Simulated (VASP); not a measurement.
Input:

```yaml
crystal:
  lattice:
    - [4.50858, 2.48608, 2.48608]
    - [2.48608, 4.50858, 2.48608]
    - [2.48608, 2.48608, 4.50858]
  atoms:
    - { symbol: Fe, position: [0.00000, 0.00000, 0.00000], spin: 3.4 }
    - { symbol: Fe, position: [0.50000, 0.50000, 0.50000], spin: -3.4 }
    - { symbol: O, position: [0.25000, 0.25000, 0.25000] }
    - { symbol: O, position: [0.75000, 0.75000, 0.75000] }
```

These are PBE GGA, VASP's PBE PAW potentials (set 64) (plane waves; VASP) values and carry that method's errors. Numerical set-up: 520 eV cut-off, 8×8×8 Γ-centred mesh, Gaussian smearing of 0.050 eV, potentials Fe O.

Question: Predict the cell moment, energy per atom (σ→0), band gap (on the k-mesh) with the smallest direct gap where there is one.

Answer: 
The band gap (on the k-mesh) comes out as none (metal, semimetal or under 0.01 eV) and the cell moment is 0.00 μB. The energy per atom (σ→0) comes out as -7.485 eV/atom.

Question: Give the moment on each site (PAW-sphere projection).

Answer: 
```
site  moment (μB)
----  -----------
Fe1          3.39
Fe2         -3.39
O3           0.00
O4           0.00
```

The absolute energy has meaning only against runs of the same code, potentials and settings.

The compound is FeO in the rock salt, AFM-II order structure. It was relaxed first. The k-mesh is coarse (spacing up to 0.32 per Å, 2π included), so the numbers may not be converged in it.
